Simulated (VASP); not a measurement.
# Gap, carriers and strain in H2Pb (P-3m1), part 3 of 3

The runs below take H2Pb at its given cell and follow the band edges through several levels. The cell is generated by rule, not measured, and may not be a known phase.

VASP 6.6.1, plane waves and PAW; the level of theory is named at each step.

Still holding for the runs below: The k-mesh is coarse for a metal.

So far. Step 3 (Bands on a dense mesh): Of the bands kept, 2 cross the Fermi level on this path.

The structure was built from a prototype and need not be the compound's stable phase.

## Step 5: Orbitals for bands with HSE06

This step: PBE; plane waves and PAW (Pb_d, H); invented cell (VASP 6.6.1).

The hybrid starts from PBE orbitals, which saves many expensive cycles.

Input file INCAR:

```
SYSTEM = H2Pb
PREC = Accurate
ENCUT = 400
EDIFF = 1E-05
NELM = 100
ISMEAR = 0
SIGMA = 0.02
LREAL = .FALSE.
ALGO = Normal
GGA = PE
NBANDS = 14
LORBIT = 11
LWAVE = .TRUE.
LCHARG = .FALSE.
KPAR = 4
```

Input file POSCAR:

```
H2Pb
1.0
    3.6628128290      0.0000000000      0.0000000000
   -1.8314064140      3.1720889590      0.0000000000
    0.0000000000      0.0000000000      5.8906700000
Pb H
1 2
Direct
    0.0000000000      0.0000000000      0.0000000000
    0.3333333330      0.6666666670      0.1479309263
    0.6666666670      0.3333333330      0.8520690737
```

Input file KPOINTS:

```
Automatic mesh
0
Gamma
4 4 4
0 0 0
```

PAW data sets: Pb_d and H (LDA family, release 64).

Launch:

```sh
$ mpirun -np 4 vasp_std
```

The program printed:

```text
[banner, memory and clock lines left out]
running    4 mpi-ranks, on    1 nodes
 distrk:  each k-point on    1 cores,    4 groups
 distr:  one band on    1 cores,    1 groups

 POSCAR found type information on POSCAR PbH
 POSCAR found :  2 types and       3 ions
|                                                                             |
|               ----> ADVICE to this user running VASP <----                  |
|                                                                             |
|     You enforced a specific xc type in the INCAR file but a different       |
|     [... a line on the potential file left out ...]
|     I HOPE YOU KNOW WHAT YOU ARE DOING!                                     |
|                                                                             |

 LDA part: xc-table for (Slater+PW92), standard interpolation
 POSCAR, INCAR and KPOINTS ok, starting setup
 FFT: planning ... GRIDC
 FFT: planning ... GRID_SOFT
 FFT: planning ... GRID
 WAVECAR not read
 entering main loop
       N       E                     dE             d eps       ncg     rms          rms(c)
DAV:   1     0.113897153246E+03    0.11390E+03   -0.65101E+03   364   0.883E+02
DAV:   2    -0.183910814596E+01   -0.11574E+03   -0.11091E+03   370   0.264E+02
DAV:   3    -0.953645660164E+01   -0.76973E+01   -0.76470E+01   496   0.828E+01
DAV:   4    -0.974914985662E+01   -0.21269E+00   -0.21266E+00   406   0.182E+01
DAV:   5    -0.975916992442E+01   -0.10020E-01   -0.10020E-01   512   0.325E+00    0.409E+00
DAV:   6    -0.921371486032E+01    0.54546E+00   -0.23762E-01   498   0.443E+00    0.183E+00
DAV:   7    -0.907653490944E+01    0.13718E+00   -0.30076E-01   396   0.364E+00    0.360E-01
DAV:   8    -0.908231296922E+01   -0.57781E-02   -0.44687E-02   436   0.245E+00    0.158E-01
DAV:   9    -0.908253795580E+01   -0.22499E-03   -0.33473E-03   406   0.598E-01    0.625E-02
DAV:  10    -0.908282001138E+01   -0.28206E-03   -0.71236E-04   412   0.291E-01    0.303E-02
DAV:  11    -0.908291815972E+01   -0.98148E-04   -0.18322E-04   434   0.151E-01    0.243E-02
DAV:  12    -0.908292129686E+01   -0.31371E-05   -0.23713E-05   418   0.483E-02
   1 F= -.90829213E+01 E0= -.90825900E+01  d E =-.662667E-03
 writing wavefunctions
```

It took 1.6 s on 4 MPI ranks of Intel Xeon 6975P-C (Granite Rapids), shared host; peak memory 0.58 GiB.

From OUTCAR (step 5):

```text
   k-points           NKPTS =     13   k-points in BZ     NKDIM =     13   number of bands    NBANDS=     14

   NELECT =      16.0000    total number of electrons

 E-fermi :   2.1053

 k-point     1 :       0.0000    0.0000    0.0000
  band No.  band energies     occupation
    ...
      3     -15.4246      2.00000
      4     -15.3891      2.00000
      5     -15.3891      2.00000
      6      -9.2656      2.00000
      7      -2.2212      2.00000
      8       3.4712      0.00000
      9       5.2851      0.00000
     10       5.5211      0.00000
     11       6.9712      0.00000
     12       6.9712      0.00000
    ...

  Total        1.0000379      1.0000379     -0.1915628      0.0000000     -0.0000000      0.0000000
  in kB       23.4100450     23.4100450     -4.4843244      0.0000000     -0.0000000      0.0000000
  external PRESSURE =      14.1119219 kB  Pullay stress =       0.0000000 kB

 POSITION                                       TOTAL-FORCE (eV/Angst)
 -----------------------------------------------------------------------------------
      0.00000      0.00000      0.00000         0.000000      0.000000      0.000000
     -0.00000      2.11473      0.87141        -0.000000      0.000000      0.076746
      1.83141      1.05736      5.01926         0.000000     -0.000000     -0.076746
 -----------------------------------------------------------------------------------
    total drift:                               -0.000000     -0.000000     -0.000000

  FREE ENERGIE OF THE ION-ELECTRON SYSTEM (eV)
  ---------------------------------------------------
  free  energy   TOTEN  =        -9.0829212969 eV

  energy  without entropy=       -9.0822586297  energy(sigma->0) =       -9.08258996

[... 6 parts as in an earlier step ...]

[... 10 further parts left out ...]
```

The PAW data sets were made with LDA, a small mismatch for this functional.

Numbers from this step:

- SCF cycles: 12
- bands: 14
- irreducible k-points: 13
- free energy (TOTEN): -9.083 eV
- energy at zero smearing: -9.083 eV
- Fermi energy: 2.105 eV
- pressure: 1.411 GPa

Force by atom:

| atom | x (eV/Å) | y (eV/Å) | z (eV/Å) | size |
| --- | --- | --- | --- | --- |
| Pb1 | 0.0000 | 0.0000 | 0.0000 | 0.0000 |
| H2 | 0.0000 | 0.0000 | 0.0767 | 0.0767 |
| H3 | 0.0000 | 0.0000 | -0.0767 | 0.0767 |

## Step 6: Bands with HSE06

This step: HSE06; plane waves and PAW (Pb_d, H); invented cell (VASP 6.6.1).

A quarter of screened exact exchange corrects much of the semilocal gap error; its cost forces a coarser mesh.

Input file INCAR:

```
SYSTEM = H2Pb
PREC = Accurate
ENCUT = 400
EDIFF = 1E-06
NELM = 100
ISMEAR = 0
SIGMA = 0.02
LREAL = .FALSE.
ALGO = Normal
LHFCALC = .TRUE.
AEXX = 0.25
GGA = PE
HFSCREEN = 0.2
LASPH = .TRUE.
NBANDS = 14
PRECFOCK = Fast
LORBIT = 11
LWAVE = .FALSE.
LCHARG = .FALSE.
KPAR = 4
ISIF = 2
```

POSCAR is that of step 5.

KPOINTS is that of step 5.

Input file KPOINTS_OPT:

```
Line mode
8
Line-mode
Reciprocal
  0.00000000   0.00000000   0.00000000 GAMMA
  0.50000000   0.00000000   0.00000000 M

  0.50000000   0.00000000   0.00000000 M
  0.33333333   0.33333333   0.00000000 K

  0.33333333   0.33333333   0.00000000 K
  0.00000000   0.00000000   0.00000000 GAMMA

  0.00000000   0.00000000   0.00000000 GAMMA
  0.00000000   0.00000000   0.50000000 A

  0.00000000   0.00000000   0.50000000 A
  0.50000000   0.00000000   0.50000000 L

  0.50000000   0.00000000   0.50000000 L
  0.33333333   0.33333333   0.50000000 H

  0.33333333   0.33333333   0.50000000 H
  0.00000000   0.00000000   0.50000000 A

  0.50000000   0.00000000   0.50000000 L
  0.50000000   0.00000000   0.00000000 M

  0.33333333   0.33333333   0.00000000 K
  0.33333333   0.33333333   0.50000000 H
```

The run starts from files that an earlier step left in the folder.

Launch:

```sh
$ mpirun -np 4 vasp_std
```

The program printed:

```text
[banner, memory and clock lines left out]
running    4 mpi-ranks, on    1 nodes
 distrk:  each k-point on    1 cores,    4 groups
 distr:  one band on    1 cores,    1 groups

 POSCAR found type information on POSCAR PbH
 POSCAR found :  2 types and       3 ions
 [... a notice as in an earlier step ...]

 LDA part: xc-table for (Slater+PW92), standard interpolation
 found WAVECAR, reading the header
 POSCAR, INCAR and KPOINTS ok, starting setup
 FFT: planning ... GRIDC
 FFT: planning ... GRID_SOFT
 FFT: planning ... GRID
 reading WAVECAR
 the WAVECAR file was read successfully
 initial charge from wavefunction
 entering main loop
       N       E                     dE             d eps       ncg     rms          rms(c)
DAV:   1    -0.105312735631E+02   -0.10531E+02   -0.29773E-01   376   0.805E+00    0.388E-01
DAV:   2    -0.105332160630E+02   -0.19425E-02   -0.12500E-02   418   0.946E-01    0.233E-01
DAV:   3    -0.105329249089E+02    0.29115E-03   -0.17478E-03   554   0.583E-01    0.119E-01
DAV:   4    -0.105328881473E+02    0.36762E-04   -0.17093E-04   492   0.212E-01    0.656E-02
DAV:   5    -0.105328933727E+02   -0.52255E-05   -0.38922E-05   480   0.834E-02    0.385E-02
DAV:   6    -0.105329007610E+02   -0.73882E-05   -0.77957E-06   438   0.342E-02    0.236E-02
DAV:   7    -0.105329046149E+02   -0.38539E-05   -0.16025E-06   374   0.144E-02    0.146E-02
DAV:   8    -0.105329064601E+02   -0.18452E-05   -0.37152E-07   230   0.664E-03    0.903E-03
DAV:   9    -0.105329074011E+02   -0.94094E-06   -0.19330E-07   212   0.422E-03
   1 F= -.10532907E+02 E0= -.10532576E+02  d E =-.662593E-03
 Start KPOINTS_OPT (optional k-point list driver)
k-point batch [1-13\72]
       N       E                     dE             ncg
DAV:   1    -0.675066435375E+03   -0.52791E+04      364
DAV:   2    -0.244720918901E+04   -0.17721E+04      388
DAV:   3    -0.257131609988E+04   -0.12411E+03      460
DAV:   4    -0.257533761571E+04   -0.40215E+01      406
DAV:   5    -0.257548913097E+04   -0.15152E+00      454
DAV:   6    -0.257550003551E+04   -0.10905E-01      570
DAV:   7    -0.257550014508E+04   -0.10958E-03      454
DAV:   8    -0.257550014615E+04   -0.10613E-05      290
DAV:   9    -0.257550014643E+04   -0.28525E-06      260
[...]
k-point batch [66-72\72]
       N       E                     dE             ncg
DAV:   1     0.249404590829E+04   -0.40137E+04      196
DAV:   2     0.152657748419E+04   -0.96747E+03      220
DAV:   3     0.146316938761E+04   -0.63408E+02      250
DAV:   4     0.146135314598E+04   -0.18162E+01      220
DAV:   5     0.146127057180E+04   -0.82574E-01      250
DAV:   6     0.146126389543E+04   -0.66764E-02      306
DAV:   7     0.146126383036E+04   -0.65074E-04      244
DAV:   8     0.146126382980E+04   -0.55797E-06      140
```

Wall time 2.2 min (4 MPI ranks); peak memory 1.2 GiB.

OUTCAR, selected parts (step 6):

```text
   k-points           NKPTS =     13   k-points in BZ     NKDIM =     64   number of bands    NBANDS=     14

   NELECT =      16.0000    total number of electrons

  exchange ACFDT corr.  =         0.00000000  see jH, gK, PRB 81, 115126

 E-fermi :   2.2493

 k-point     1 :       0.0000    0.0000    0.0000
  band No.  band energies     occupation
    ...
      3     -17.4536      2.00000
      4     -17.4155      2.00000
      5     -17.4155      2.00000
      6     -10.6218      2.00000
      7      -2.9699      2.00000
      8       3.6317      0.00000
      9       5.5904      0.00000
     10       6.0457      0.00000
     11       7.4518      0.00000
     12       7.4518      0.00000
    ...

  Total        0.7483293      0.7483293     -0.2522897      0.0000000      0.0000000      0.0000000
  in kB       17.5177585     17.5177585     -5.9058894      0.0000000      0.0000000      0.0000000
  external PRESSURE =       9.7098759 kB  Pullay stress =       0.0000000 kB

 POSITION                                       TOTAL-FORCE (eV/Angst)
 -----------------------------------------------------------------------------------
      0.00000      0.00000      0.00000        -0.000000      0.000000      0.000000
     -0.00000      2.11473      0.87141         0.000000      0.000000      0.041176
      1.83141      1.05736      5.01926        -0.000000     -0.000000     -0.041176
 -----------------------------------------------------------------------------------
    total drift:                               -0.000001     -0.000000      0.000009

  FREE ENERGIE OF THE ION-ELECTRON SYSTEM (eV)
  ---------------------------------------------------
  free  energy   TOTEN  =       -10.5329074011 eV

  energy  without entropy=      -10.5322448084  energy(sigma->0) =      -10.53257610

[... 7 parts as in an earlier step ...]

[... 9 further parts left out ...]
```

The k-mesh is coarse for exact exchange; levels may shift by about 0.1 eV on a finer one.

Numbers from this step:

| Property | Result |
| --- | --- |
| SCF cycles | 9 |
| free energy (TOTEN) | -10.53 eV |
| energy at zero smearing | -10.53 eV |
| Fermi energy | 2.249 eV |
| pressure | 0.9710 GPa |

Electronic bands along the path, in eV, zero at the Fermi level; # counts the bands kept:

| point | #1 | #2 | #3 | #4 | #5 | #6 | #7 |
| --- | --- | --- | --- | --- | --- | --- | --- |
| Γ | -12.87 | -5.22 | 1.38 | 3.34 | 3.80 | 5.20 | 5.20 |
| 0.43 of the way | -12.11 | -4.63 | -1.44 | 2.34 | 2.91 | 3.71 | 6.67 |
| M | -9.44 | -7.33 | -2.08 | 0.47 | 2.28 | 5.50 | 5.53 |
| 0.57 of the way | -9.10 | -6.82 | -3.98 | 0.91 | 2.43 | 4.65 | 6.09 |
| K | -8.70 | -5.85 | -5.85 | 1.44 | 3.01 | 3.01 | 6.88 |
| 0.57 of the way | -11.85 | -4.46 | -2.09 | 1.34 | 2.87 | 5.00 | 5.81 |
| Γ | -12.87 | -5.22 | 1.38 | 3.34 | 3.80 | 5.20 | 5.20 |
| 0.43 of the way | -12.86 | -5.35 | 1.72 | 3.09 | 4.33 | 5.22 | 5.22 |
| A | -12.84 | -5.53 | 2.39 | 2.69 | 5.24 | 5.24 | 6.10 |
| 0.57 of the way | -11.48 | -4.76 | -2.72 | 1.49 | 3.16 | 5.39 | 6.41 |
| L | -9.42 | -7.30 | -2.21 | -0.06 | 2.32 | 4.64 | 6.22 |
| 0.57 of the way | -9.07 | -6.78 | -3.99 | 0.38 | 1.99 | 4.21 | 7.21 |
| H | -8.68 | -5.82 | -5.82 | 0.92 | 2.50 | 2.50 | 9.04 |
| 0.57 of the way | -11.82 | -4.71 | -2.04 | 0.99 | 4.66 | 5.24 | 5.99 |
| A | -12.84 | -5.53 | 2.39 | 2.69 | 5.24 | 5.24 | 6.10 |
| jump to L | -9.42 | -7.30 | -2.21 | -0.06 | 2.32 | 4.64 | 6.22 |
| 0.43 of the way | -9.43 | -7.32 | -2.16 | 0.13 | 2.30 | 4.79 | 6.28 |
| M | -9.44 | -7.33 | -2.08 | 0.47 | 2.28 | 5.50 | 5.53 |
| jump to K | -8.70 | -5.85 | -5.85 | 1.44 | 3.01 | 3.01 | 6.88 |
| 0.43 of the way | -8.69 | -5.84 | -5.84 | 1.22 | 2.79 | 2.79 | 7.61 |
| H | -8.68 | -5.82 | -5.82 | 0.92 | 2.50 | 2.50 | 9.04 |

Of the projections kept (Pb, H), the largest for each band there; the rest of the weight can lie on other orbitals:

| point | #1 | #2 | #3 | #4 | #5 | #6 | #7 |
| --- | --- | --- | --- | --- | --- | --- | --- |
| Γ | Pb 0.86 | H 0.61 | Pb 0.67 | H 0.58 | H 0.57 | Pb 0.99 | Pb 0.99 |
| M | Pb 0.96 | H 0.51 | H 0.69 | Pb 0.94 | Pb 0.97 | Pb 0.98 | Pb 0.79 |
| K | Pb 1.00 | H 0.54 | H 0.54 | Pb 0.99 | Pb 0.60 | Pb 0.60 | Pb 1.00 |
| Γ | Pb 0.86 | H 0.61 | Pb 0.67 | H 0.58 | H 0.57 | Pb 0.99 | Pb 0.99 |
| A | Pb 0.86 | H 0.60 | Pb 0.53 | H 0.88 | Pb 0.99 | Pb 0.99 | Pb 0.90 |
| L | Pb 0.96 | H 0.51 | H 0.69 | Pb 0.94 | Pb 0.97 | Pb 0.77 | Pb 0.56 |

The electronic bands as a text plot (rows in eV, shown from -8.0 to 4.7 only):

```
    4.5 |  *   *   *   ***      *    *    *  *     ****  *
    3.9 |*  * *        **     **      *          **
    3.4 |*** *      * *  *   ***       *         **
    2.9 | * ***     **    *  *  *****   *     * *       *    **
    2.4 |  **  *****       **    **  *   ***  **       ******  **
    1.8 |    *                  *  ** *     **       **
    1.3 |**   *     **    *  ***       *               *     **
    0.8 |      * ***  *  *              *     **    *          **
    0.2 |  *    *      **            *   * ***  *  *     ****
   -0.3 |                  **             *      **  **
   -0.8 |
   -1.4 |   *                         *
   -1.9 |       *         *                         *     ***
   -2.4 |    * * **                      ***             *
   -3.0 |     *                        **
   -3.5 |                *                  *      *
   -4.0 |          *     *                   *
   -4.5 |   **         ** *            *         ****
   -5.1 |***          ***  ******    **       * ***  **
   -5.6 |     *     **           ****   *      *       **    ****
   -6.1 |           * *                       * *
   -6.7 |      *   *                     *   *
   -7.2 |       ***                       ***            ****
   -7.7 |
         Γ      M    K        Γ   A       L    H       A|L M|K  H
```

## Step 7: Results

```yaml
gap_lda: none
gap_with_spin_orbit_coupling: none
gap_hse06_without_spin_orbit_coupling: none
```

In words: At this level the bands overlap or touch. Masses were not obtained, since there is no gap at this level. The strain response was not obtained, since there is no gap at this level.

[Lines on the potential files, build, host, timing and source positions are cut from VASP's logs without a mark.]

[Logs are printed without paths, hosts, clocks, repeated set-up lines and the standing remarks that a program may print on its own settings, such as how far it seeks lower states.]

[Hosts, paths, dates, database ids (printed as entryN), source tags and the programs' standing remarks are cut or masked in the printed files.]

[In band tables of VASP the shares of atoms and orbitals are scaled to a sum of 1 inside the atoms' spheres.]
